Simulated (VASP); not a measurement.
Method: r2SCAN meta-GGA, VASP's PBE PAW potentials (set 64) (plane waves; VASP 6.6.1).

A VASP calculation is set up with these files.

INCAR:
```
SYSTEM  =  YN
EDIFFG  =  -0.01   # ionic stop
ALGO  =  Normal   # blocked Davidson
METAGGA  =  R2SCAN
IBRION  =  2   # conjugate gradients
LASPH  =  T   # aspherical one-centre terms
LCHARG  =  F
EDIFF  =  1E-6
SIGMA  =  0.05   # width (eV)
LREAL  =  F   # projection in real space or not
ENCUT  =  530
ISIF  =  3
LMIXTAU  =  T
NSW  =  60
LMAXMIX  =  4   # l cut-off of mixed one-centre charges
NELM  =  100   # most electronic steps
PREC  =  Accurate
ISMEAR  =  0   # Gaussian
LWAVE  =  F
```

File KPOINTS:
```
Automatic mesh
0
Gamma
8 8 8
0 0 0
```

POSCAR:
```
YN
1
    0.0000000000     2.4400000000     2.4400000000
    2.4400000000     0.0000000000     2.4400000000
    2.4400000000     2.4400000000     0.0000000000
Y N
1 1
Direct
  0.0000000000   0.0000000000   0.0000000000
  0.5000000000   0.5000000000   0.5000000000
```

POTCAR, in this order: Y_sv N (PBE.64 set). Program: vasp_std.

The run wrote:

OSZICAR:
```
       N       E                     dE             d eps       ncg     rms          rms(c)
DAV:   1     0.416089035186E+02    0.41609E+02   -0.90995E+03   696   0.139E+03
DAV:   2    -0.378234768999E+02   -0.79432E+02   -0.73295E+02   864   0.270E+02
DAV:   3    -0.415052076712E+02   -0.36817E+01   -0.36512E+01   904   0.513E+01
DAV:   4    -0.416740373548E+02   -0.16883E+00   -0.16855E+00   912   0.961E+00
DAV:   5    -0.416768271724E+02   -0.27898E-02   -0.27895E-02   852   0.122E+00    0.331E+01
DAV:   6    -0.329725022946E+02    0.87043E+01   -0.11487E+01   860   0.297E+01    0.311E+01
DAV:   7    -0.334187760039E+02   -0.44627E+00   -0.91661E-01   908   0.836E+00    0.215E+01
DAV:   8    -0.331167143792E+02    0.30206E+00   -0.57241E-01   832   0.100E+01    0.288E+00
DAV:   9    -0.333232673684E+02   -0.20655E+00   -0.50481E-01   780   0.917E+00    0.265E+00
DAV:  10    -0.334454841241E+02   -0.12222E+00   -0.19811E-01   800   0.438E+00    0.727E-01
DAV:  11    -0.334415016014E+02    0.39825E-02   -0.89444E-03   912   0.790E-01    0.656E-01
DAV:  12    -0.334387622364E+02    0.27394E-02   -0.79123E-03   872   0.654E-01    0.184E-01
DAV:  13    -0.334384034787E+02    0.35876E-03   -0.91351E-03   848   0.760E-01    0.247E-01
DAV:  14    -0.334395193426E+02   -0.11159E-02   -0.19650E-03   828   0.479E-01    0.794E-02
DAV:  15    -0.334395315086E+02   -0.12166E-04   -0.95747E-05   888   0.875E-02    0.727E-02
DAV:  16    -0.334395142611E+02    0.17248E-04   -0.28748E-05   908   0.458E-02    0.113E-02
DAV:  17    -0.334395452906E+02   -0.31030E-04   -0.19599E-05   828   0.536E-02    0.219E-02
DAV:  18    -0.334395231135E+02    0.22177E-04   -0.59580E-06   900   0.227E-02    0.256E-03
DAV:  19    -0.334395280703E+02   -0.49568E-05   -0.16188E-07   388   0.433E-03    0.393E-03
DAV:  20    -0.334395248297E+02    0.32406E-05   -0.17030E-07   392   0.431E-03    0.302E-03
DAV:  21    -0.334395245821E+02    0.24764E-06   -0.86826E-08   392   0.410E-03
   1 F= -.33439525E+02 E0= -.33439525E+02  d E =-.334395E+02
       N       E                     dE             d eps       ncg     rms          rms(c)
DAV:   1    -0.334784922382E+02   -0.38967E-01   -0.96534E-01   888   0.891E+00    0.227E+00
DAV:   2    -0.334442126895E+02    0.34280E-01   -0.96930E-02   836   0.293E+00    0.842E-01
DAV:   3    -0.334382856698E+02    0.59270E-02   -0.43409E-02  1064   0.152E+00    0.110E+00
DAV:   4    -0.334374458149E+02    0.83985E-03   -0.27337E-03  1052   0.488E-01    0.776E-01
DAV:   5    -0.334388956105E+02   -0.14498E-02   -0.42433E-03  1072   0.359E-01    0.105E-01
DAV:   6    -0.334387971401E+02    0.98470E-04   -0.60401E-05   928   0.864E-02    0.874E-02
DAV:   7    -0.334386517110E+02    0.14543E-03   -0.43040E-05   768   0.773E-02    0.613E-02
DAV:   8    -0.334384726171E+02    0.17909E-03   -0.26230E-04  1292   0.184E-01    0.246E-02
DAV:   9    -0.334385030546E+02   -0.30437E-04   -0.50279E-06   760   0.311E-02    0.849E-03
DAV:  10    -0.334385043950E+02   -0.13404E-05   -0.10972E-06   624   0.728E-03    0.574E-03
DAV:  11    -0.334385088319E+02   -0.44369E-05   -0.45140E-07   376   0.803E-03    0.283E-03
DAV:  12    -0.334384989673E+02    0.98646E-05   -0.21902E-07   364   0.552E-03    0.907E-04
DAV:  13    -0.334385002590E+02   -0.12917E-05   -0.64005E-08   356   0.263E-03    0.102E-03
DAV:  14    -0.334385000052E+02    0.25373E-06   -0.10299E-08   360   0.863E-04
   2 F= -.33438500E+02 E0= -.33438500E+02  d E =0.102458E-02
       N       E                     dE             d eps       ncg     rms          rms(c)
DAV:   1    -0.334541369822E+02   -0.15637E-01   -0.30701E-01   884   0.503E+00    0.129E+00
DAV:   2    -0.334431257659E+02    0.11011E-01   -0.29270E-02   832   0.163E+00    0.464E-01
DAV:   3    -0.334408939771E+02    0.22318E-02   -0.12831E-02  1060   0.843E-01    0.593E-01
DAV:   4    -0.334408043839E+02    0.89593E-04   -0.83454E-04  1040   0.274E-01    0.415E-01
DAV:   5    -0.334410646658E+02   -0.26028E-03   -0.14413E-03  1072   0.195E-01    0.586E-02
DAV:   6    -0.334410847654E+02   -0.20100E-04   -0.22278E-05   988   0.480E-02    0.480E-02
DAV:   7    -0.334410785722E+02    0.61932E-05   -0.17266E-05   860   0.457E-02    0.296E-02
DAV:   8    -0.334411724295E+02   -0.93857E-04   -0.60500E-05  1296   0.834E-02    0.156E-02
DAV:   9    -0.334411578892E+02    0.14540E-04   -0.16347E-06   612   0.177E-02    0.349E-03
DAV:  10    -0.334411576728E+02    0.21643E-06   -0.72039E-07   516   0.578E-03
   3 F= -.33441158E+02 E0= -.33441158E+02  d E =-.163309E-02
```

File OUTCAR:
```
------------------------ aborting loop because EDIFF is reached ----------------------------------------
  FORCE on cell =-STRESS in cart. coord.  units (eV):
  Direction    XX          YY          ZZ          XY          YZ          ZX
  --------------------------------------------------------------------------------------
  Total        0.0062591      0.0062591      0.0062591      0.0000000     -0.0000000     -0.0000000
  in kB        0.3416551      0.3416551      0.3416551      0.0000000     -0.0000000     -0.0000000
  external PRESSURE =       0.3416551 kB  Pullay stress =       0.0000000 kB
  volume of cell :       29.35
      direct lattice vectors                 reciprocal lattice vectors
     0.000000000  2.448318709  2.448318709    -0.204221778  0.204221778  0.204221778
     2.448318709 -0.000000000  2.448318709     0.204221778 -0.204221778  0.204221778
     2.448318709  2.448318709  0.000000000     0.204221778  0.204221778 -0.204221778
 POSITION                                       TOTAL-FORCE (eV/Angst)
 -----------------------------------------------------------------------------------
      0.00000      0.00000      0.00000         0.000000      0.000000     -0.000000
      2.44832      2.44832      2.44832         0.000000      0.000000      0.000000
 -----------------------------------------------------------------------------------
    total drift:                                0.000000      0.000000      0.000000
  FREE ENERGIE OF THE ION-ELECTRON SYSTEM (eV)
  ---------------------------------------------------
  free  energy   TOTEN  =       -33.4411576728 eV

  energy  without entropy=      -33.4411576728  energy(sigma->0) =      -33.44115767

 reached required accuracy - stopping structural energy minimisation
```
(Selected blocks of OUTCAR.)

**CONTCAR**
```
YN
   1.00000000000000
     0.0000000000000000    2.4483187092163230    2.4483187092163230
     2.4483187092163230   -0.0000000000000000    2.4483187092163230
     2.4483187092163230    2.4483187092163230    0.0000000000000000
  Y               N
     1     1
Direct
     0.0000000000000000    0.0000000000000000    0.0000000000000000
     0.5000000000000000    0.5000000000000000    0.5000000000000000
```

The compound is YN in the rock salt structure. This run relaxes it. Symmetry was kept, so distortions that lower it aren't found.
